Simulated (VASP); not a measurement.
Computed with PBE GGA, VASP's PBE PAW potentials (set 64) (plane waves; VASP).

VASP ran on this input.

INCAR:
```
SYSTEM=Al3Sc
PREC=Accurate; ENCUT=300; LREAL=.FALSE.
LASPH=.TRUE.
EDIFF=1E-6; NELM=100; ALGO=Normal
LMAXMIX=4
ISMEAR=0; SIGMA=0.1
GGA=PE
ISIF=2
LWAVE=.FALSE.; LCHARG=.FALSE.
```

File KPOINTS:
```
kpoints
0
G
 11 11 11
0 0 0
```

**POSCAR**
```
Al3Sc
1
    4.1000000000     0.0000000000     0.0000000000
    0.0000000000     4.1000000000     0.0000000000
    0.0000000000     0.0000000000     4.1000000000
Sc Al
1 3
Direct
  0.0072530000  -0.0061470000  -0.0066380000
  0.0038780000   0.4862700000   0.5089330000
  0.4898000000   0.0146970000   0.4855380000
  0.4990690000   0.5051800000   0.0121670000
```

POTCAR, in this order: Sc_sv Al (PBE.64 set). Program: vasp_std.

Output of the run:

File OSZICAR:
```
       N       E                     dE             d eps       ncg     rms          rms(c)
DAV:   1     0.749241834374E+02    0.74924E+02   -0.63376E+03 19760   0.843E+02
DAV:   2    -0.150463947918E+02   -0.89971E+02   -0.88395E+02 19642   0.306E+02
DAV:   3    -0.201453698788E+02   -0.50990E+01   -0.48452E+01 27934   0.536E+01
DAV:   4    -0.202401682257E+02   -0.94798E-01   -0.94394E-01 25506   0.848E+00
DAV:   5    -0.202428910635E+02   -0.27228E-02   -0.27064E-02 27570   0.137E+00    0.872E+00
DAV:   6    -0.192965124084E+02    0.94638E+00   -0.48914E+00 31502   0.250E+01    0.310E+00
DAV:   7    -0.192478367766E+02    0.48676E-01   -0.94954E-02 23056   0.268E+00    0.180E+00
DAV:   8    -0.192238842474E+02    0.23953E-01   -0.38404E-02 27272   0.153E+00    0.218E-01
DAV:   9    -0.192236455266E+02    0.23872E-03   -0.31746E-03 23730   0.415E-01    0.916E-02
DAV:  10    -0.192235934475E+02    0.52079E-04   -0.18969E-04 27596   0.143E-01    0.674E-02
DAV:  11    -0.192235876835E+02    0.57640E-05   -0.35586E-05 27242   0.574E-02    0.198E-02
DAV:  12    -0.192235848985E+02    0.27850E-05   -0.97166E-06 26050   0.316E-02    0.493E-03
DAV:  13    -0.192235848432E+02    0.55288E-07   -0.54290E-07 16128   0.739E-03
   1 F= -.19223585E+02 E0= -.19220897E+02  d E =-.537601E-02
```

OUTCAR:
```
------------------------ aborting loop because EDIFF is reached ----------------------------------------
  FORCE on cell =-STRESS in cart. coord.  units (eV):
  Direction    XX          YY          ZZ          XY          YZ          ZX
  --------------------------------------------------------------------------------------
  Total        0.2207691      0.3070976      0.2115100     -0.1115918     -0.1069739      0.0187343
  in kB        5.1321255      7.1389681      4.9168834     -2.5941275     -2.4867778      0.4355082
  external PRESSURE =       5.7293257 kB  Pullay stress =       0.0000000 kB
  volume of cell :       68.92
      direct lattice vectors                 reciprocal lattice vectors
     4.100000000  0.000000000  0.000000000     0.243902439  0.000000000  0.000000000
     0.000000000  4.100000000  0.000000000     0.000000000  0.243902439  0.000000000
     0.000000000  0.000000000  4.100000000     0.000000000  0.000000000  0.243902439
 POSITION                                       TOTAL-FORCE (eV/Angst)
 -----------------------------------------------------------------------------------
      0.02974      4.07480      4.07278        -0.464320      0.140101      0.203396
      0.01590      1.99371      2.08663        -0.140048      0.364586     -0.260729
      2.00818      0.06026      1.99071         0.427381     -0.373169      0.354651
      2.04618      2.07124      0.04988         0.176986     -0.131517     -0.297318
 -----------------------------------------------------------------------------------
    total drift:                                0.000105     -0.000275     -0.000219
  FREE ENERGIE OF THE ION-ELECTRON SYSTEM (eV)
  ---------------------------------------------------
  free  energy   TOTEN  =       -19.2235848432 eV

  energy  without entropy=      -19.2182088353  energy(sigma->0) =      -19.22089684
```
(Selected blocks of OUTCAR.)

**OUTCAR**
```
 val. band max:        7.1889162639   @ k =  -0.0909  -0.2727   0.1818

 cond. band min:       7.2522059149   @ k =  -0.2727   0.2727   0.0000


 Fermi energy:         7.1902455487

 k-point     1 :       0.0000    0.0000    0.0000
  band No.  band energies     occupation
      1     -41.7965      2.00000
      2     -20.5124      2.00000
      3     -20.5110      2.00000
      4     -20.5093      2.00000
      5      -2.7959      2.00000
      6       4.5575      2.00000
      7       4.5718      2.00000
      8       5.3799      2.00000
      9       5.3886      2.00000
     10       5.4065      2.00000
     11       8.4358      0.00000
     12       8.4813      0.00000
     13       8.4925      0.00000
     14       8.5029      0.00000

 k-point     2 :       0.0909    0.0000    0.0000
  band No.  band energies     occupation
      1     -41.7964      2.00000
      2     -20.5136      2.00000
      3     -20.5110      2.00000
      4     -20.5106      2.00000
      5      -2.7203      2.00000
      6       3.8944      2.00000
      7       4.6310      2.00000
      8       5.3845      2.00000
      9       5.4008      2.00000
     10       5.8687      2.00000
     11       8.4292      0.00000
     12       8.4453      0.00000
     13       8.5189      0.00000
     14       8.7686      0.00000

 k-point     3 :       0.0000    0.0909    0.0000
  band No.  band energies     occupation
      1     -41.7964      2.00000
      2     -20.5137      2.00000
      3     -20.5122      2.00000
      4     -20.5093      2.00000
      5      -2.7203      2.00000
      6       3.8993      2.00000
      7       4.6271      2.00000
      8       5.3776      2.00000
      9       5.4014      2.00000
     10       5.8727      2.00000
     11       8.4186      0.00000
     12       8.4505      0.00000
     13       8.5361      0.00000
     14       8.7595      0.00000

 k-point     4 :       0.0000    0.0000    0.0909
  band No.  band energies     occupation
...
```

At this cut-off the stress carries a Pulay error, which pulls relaxed volumes low. Al3Sc is a metal: the spacing between the printed "val. band max" and "cond. band min" comes from the finite k-mesh and is no band gap.

The structure is a typed Al3Sc crystal. The cell was not relaxed at this level, atoms are displaced from their ideal sites. The run is one of a series of settings (KPOINTS 11×11×11 Γ-centred mesh against the base run), some of them coarse on purpose.
